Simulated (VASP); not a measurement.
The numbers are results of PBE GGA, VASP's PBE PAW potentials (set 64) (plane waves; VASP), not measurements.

VASP ran on this input.

POSCAR:
```
GaP
3.8636850
  0.0000000000   0.7071067785   0.7071067785
  0.7071067785   0.0000000000   0.7071067785
  0.7071067785   0.7071067785   0.0000000000
Ga P
1 1
Cartesian
  0.0000000000   0.0000000000   0.0000000000
  0.3535533893   0.3535533893   0.3535533893
```

INCAR:
```
! general
SYSTEM  =GaP
PREC    =Accurate
ENCUT   =400   ! plane-wave cut-off (eV)
LREAL   =.FALSE.
LASPH   =.TRUE.

! electronic loop
EDIFF   =1E-8
NELM    =100
ALGO    =Normal
LMAXMIX =4   ! l cut-off of mixed one-centre charges

! smearing
ISMEAR  =0
SIGMA   =0.01   ! width (eV)

! functional
GGA     =PE   ! PBE

! output
LWAVE   =.FALSE.
LCHARG  =.FALSE.

! other
LEPSILON=.TRUE.
```

File KPOINTS:
```
Regular mesh
0
gamma
8 8 8
0 0 0
```

POTCAR, in this order: Ga_d P (PBE.64 set). Program: vasp_std.

The run wrote:

**OUTCAR**
```


 HEAD OF MICROSCOPIC STATIC DIELECTRIC TENSOR (INDEPENDENT PARTICLE, excluding Hartree and local field effects)
 ------------------------------------------------------
          11.798587     0.000000     0.000000
           0.000000    11.798587     0.000000
           0.000000    -0.000000    11.798587
 ------------------------------------------------------

 MACROSCOPIC STATIC DIELECTRIC TENSOR (including local field effects in DFT)
 ------------------------------------------------------
          11.273468     0.000000     0.000000
           0.000000    11.273468     0.000000
           0.000000    -0.000000    11.273468
 ------------------------------------------------------

 PIEZOELECTRIC TENSOR (including local field effects)  for field in x, y, z        (e  Angst)
          XX          YY          ZZ          XY          YZ          ZX
  --------------------------------------------------------------------------------
  x     0.00000     0.00000     0.00000     0.00000    -2.07798     0.00000
  y     0.00000    -0.00000     0.00000     0.00000     0.00000    -2.07798
  z     0.00000    -0.00000     0.00000    -2.07798     0.00000     0.00000

 PIEZOELECTRIC TENSOR (including local field effects)  for field in x, y, z        (C/m^2)
          XX          YY          ZZ          XY          YZ          ZX
  --------------------------------------------------------------------------------
  x     0.00000     0.00000     0.00000     0.00000    -0.81632     0.00000
  y     0.00000    -0.00000     0.00000     0.00000     0.00000    -0.81632
  z     0.00000    -0.00000     0.00000    -0.81632     0.00000     0.00000

 BORN EFFECTIVE CHARGES (including local field effects) (in |e|, cummulative output)
 ---------------------------------------------------------------------------------
 ion    1
    1     2.23280     0.00000     0.00000
    2     0.00000     2.23280     0.00000
    3     0.00000     0.00000     2.23280
 ion    2
    1    -2.23280     0.00000     0.00000
    2     0.00000    -2.23280     0.00000
    3     0.00000     0.00000    -2.23280
```
(Selected blocks of OUTCAR.)

The dielectric response may not be converged in the k-mesh; for small gaps it tends to come out too large.

The compound is GaP in the zinc blende structure. This cell is one point of a volume scan, at 0.98 of the reference volume.
